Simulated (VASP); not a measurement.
A convergence study with VASP on Yb (space group Fm-3m): a few settings are varied, all else stays as given below, so the limit is that of these other settings.

```
Yb
1.0
    0.00000     2.75370     2.75370
    2.75370     0.00000     2.75370
    2.75370     2.75370     0.00000
Yb
1
Direct
  0.00000   0.00000   0.00000
```

Method: PBE GGA, VASP's PBE PAW potentials (set 64) (plane waves; VASP 6.6.1). The last row used: 300 eV cut-off, 16×16×16 Γ-centred mesh, Fermi-Dirac smearing of 0.010 eV, potentials Yb_2.

The full 4f shell of divalent Yb is frozen in the core of the potential, so the 4f levels are missing from the bands. A full shell has no moment, so no 4f magnetism is lost. E is the energy extrapolated to zero smearing, not the free energy.

```tsv
setting	E (eV/atom)	pressure (GPa)	irreducible k-points
SIGMA = 1.0	-1.5814	0.84	145
SIGMA = 0.5	-1.4616	-0.11	145
SIGMA = 0.3	-1.4589	-0.34	145
SIGMA = 0.2	-1.4617	-0.43	145
SIGMA = 0.1	-1.4626	-0.52	145
SIGMA = 0.05	-1.4617	-0.59	145
SIGMA = 0.02	-1.4612	-0.66	145
SIGMA = 0.01	-1.4612	-0.69	145
```

VASP warned of too few bands at SIGMA = 1.0.

Left out are rungs that failed or repeat a setting and relaxations that didn't move; long series are thinned to 24 rows.

The structure is a typed Yb crystal (space group no. 225). The cell was not relaxed at this level.
